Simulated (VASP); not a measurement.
VASP ran on this input, meant as a hypothetical wurtzite cell of CuF.

File POSCAR:
```
CuF
1
    3.1206030000     0.0000000000     0.0000000000
   -1.5603010000     2.7025210000     0.0000000000
    0.0000000000     0.0000000000     5.1108270000
Cu F
2 3
Direct
  0.6666670000   0.3333330000   0.0000000000
  0.3333330000   0.6666670000   0.5000000000
  0.6666670000   0.3333330000   0.6252000000
  0.3333330000   0.6666670000   0.1252000000
  0.3333330000   0.6666670000   0.1252000000
```

**INCAR**
```
SYSTEM = CuF
PREC = Accurate
ENCUT = 520
EDIFF = 1E-6
NELM = 40
ALGO = Normal
LREAL = .FALSE.
LASPH = .TRUE.
ISMEAR = 0
SIGMA = 0.05
GGA = PE
LMAXMIX = 4
LWAVE = .FALSE.
LCHARG = .FALSE.
ISIF = 2
```

File KPOINTS:
```
Automatic mesh
0
Gamma
6 6 4
0 0 0
```

POTCAR, in this order: Cu F (PBE.64 set). Program: vasp_std.

Task: Does this input run properly? What does VASP do?

Result: There is a fault: one atom is typed twice, on or next to the same site. The run ends without an error.

standard output:
```
 POSCAR found type information on POSCAR CuF
 POSCAR found :  2 types and       5 ions
 Reading from existing POTCAR
 Reading from existing POTCAR
 LDA part: xc-table for (Slater+PW92), standard interpolation

 -----------------------------------------------------------------------------
|                                                                             |
|           W    W    AA    RRRRR   N    N  II  N    N   GGGG   !!!           |
|           W    W   A  A   R    R  NN   N  II  NN   N  G    G  !!!           |
|           W    W  A    A  R    R  N N  N  II  N N  N  G       !!!           |
|           W WW W  AAAAAA  RRRRR   N  N N  II  N  N N  G  GGG   !            |
|           WW  WW  A    A  R   R   N   NN  II  N   NN  G    G                |
|           W    W  A    A  R    R  N    N  II  N    N   GGGG   !!!           |
|                                                                             |
|     The distance between some ions is very small. Please check the          |
|     nearest-neighbor list in the OUTCAR file.                               |
|     I HOPE YOU KNOW WHAT YOU ARE DOING!                                     |
|                                                                             |
 -----------------------------------------------------------------------------

 POSCAR, INCAR and KPOINTS ok, starting setup
 WAVECAR not read
 entering main loop
       N       E                     dE             d eps       ncg     rms          rms(c)
DAV:   1    -0.658049398826E+03   -0.65805E+03   -0.26700E+04  1536   0.281E+03
DAV:   2    -0.104350131506E+04   -0.38545E+03   -0.38074E+03  1265   0.559E+02
DAV:   3    -0.108611656345E+04   -0.42615E+02   -0.42217E+02  1601   0.194E+02
DAV:   4    -0.108737186666E+04   -0.12553E+01   -0.12511E+01  1764   0.328E+01
DAV:   5    -0.108739141038E+04   -0.19544E-01   -0.19531E-01  1763   0.378E+00    0.302E+01
DAV:   6    -0.105027474204E+04    0.37117E+02   -0.98500E+01  2102   0.136E+02    0.226E+01
DAV:   7    -0.104623388087E+04    0.40409E+01   -0.51146E+01  1709   0.127E+02    0.158E+01
DAV:   8    -0.104472178602E+04    0.15121E+01   -0.17861E+01  2087   0.172E+02    0.107E+01
DAV:   9    -0.104479115542E+04   -0.69369E-01   -0.90389E+00  1878   0.825E+01    0.570E+00
DAV:  10    -0.104483535330E+04   -0.44198E-01   -0.20227E+00  1893   0.418E+01    0.291E+00
DAV:  11    -0.104491460752E+04   -0.79254E-01   -0.93017E-01  1910   0.129E+01    0.152E+00
DAV:  12    -0.104488330998E+04    0.31298E-01   -0.15061E-01  2021   0.569E+00    0.881E-01
DAV:  13    -0.104489534151E+04   -0.12032E-01   -0.17713E-01  1958   0.490E+00    0.740E-01
DAV:  14    -0.104488833479E+04    0.70067E-02   -0.21725E-02  2159   0.246E+00    0.422E-01
DAV:  15    -0.104488657348E+04    0.17613E-02   -0.25253E-02  1878   0.165E+00    0.108E-01
DAV:  16    -0.104488655554E+04    0.17944E-04   -0.23132E-03  1837   0.644E-01    0.382E-02
DAV:  17    -0.104488655706E+04   -0.15252E-05   -0.26885E-04  1912   0.220E-01    0.107E-02
DAV:  18    -0.104488655303E+04    0.40299E-05   -0.17462E-05  1767   0.387E-02    0.509E-03
DAV:  19    -0.104488655314E+04   -0.10878E-06   -0.10547E-06   760   0.200E-02
   1 F= -.10448866E+04 E0= -.10448851E+04  d E =-.294936E-02
```

OUTCAR:
```
------------------------ aborting loop because EDIFF is reached ----------------------------------------
  FORCE on cell =-STRESS in cart. coord.  units (eV):
  Direction    XX          YY          ZZ          XY          YZ          ZX
  --------------------------------------------------------------------------------------
  Total       25.9501559     25.9501468     25.5128662      0.0000048      0.0000000      0.0000000
  in kB      964.6100317    964.6096939    948.3552549      0.0001785      0.0000000      0.0000000
  external PRESSURE =     959.1916602 kB  Pullay stress =       0.0000000 kB
  volume of cell :       43.10
      direct lattice vectors                 reciprocal lattice vectors
     3.120603000  0.000000000  0.000000000     0.320450887  0.185012379  0.000000000
    -1.560301000  2.702521000  0.000000000     0.000000000  0.370024877  0.000000000
     0.000000000  0.000000000  5.110827000     0.000000000  0.000000000  0.195663050
 POSITION                                       TOTAL-FORCE (eV/Angst)
 -----------------------------------------------------------------------------------
      1.56030      0.90084      0.00000         0.000000     -0.000000     -7.447438
     -0.00000      1.80168      2.55541        -0.000000     -0.000000      3.852803
      1.56030      0.90084      3.19529        -0.000000      0.000000      0.314038
     -0.00000      1.80168      0.63988         0.000000     -0.000000      1.640298
     -0.00000      1.80168      0.63988        -0.000000      0.000000      1.640298
 -----------------------------------------------------------------------------------
    total drift:                                0.007896     -0.004522     -0.000920
  FREE ENERGIE OF THE ION-ELECTRON SYSTEM (eV)
  ---------------------------------------------------
  free  energy   TOTEN  =     -1044.8865531425 eV

  energy  without entropy=    -1044.8836037865  energy(sigma->0) =    -1044.88507846
```
(Selected blocks of OUTCAR.)

To mend it, correct POSCAR.
POSCAR:
```
CuF
1
    3.1206030000     0.0000000000     0.0000000000
   -1.5603010000     2.7025210000     0.0000000000
    0.0000000000     0.0000000000     5.1108270000
Cu F
2 2
Direct
  0.6666670000   0.3333330000   0.0000000000
  0.3333330000   0.6666670000   0.5000000000
  0.6666670000   0.3333330000   0.6252000000
  0.3333330000   0.6666670000   0.1252000000
```
The mended run (PBE GGA, plane waves, VASP's PBE PAW potentials (set 64)) converges, and its OSZICAR ends with
```
   1 F= -.12853404E+02 E0= -.12851964E+02  d E =-.287984E-02
```

The faulty run has an odd electron count (43) and is not spin-polarised, which forces a metal. The mended cell has an even count (36).
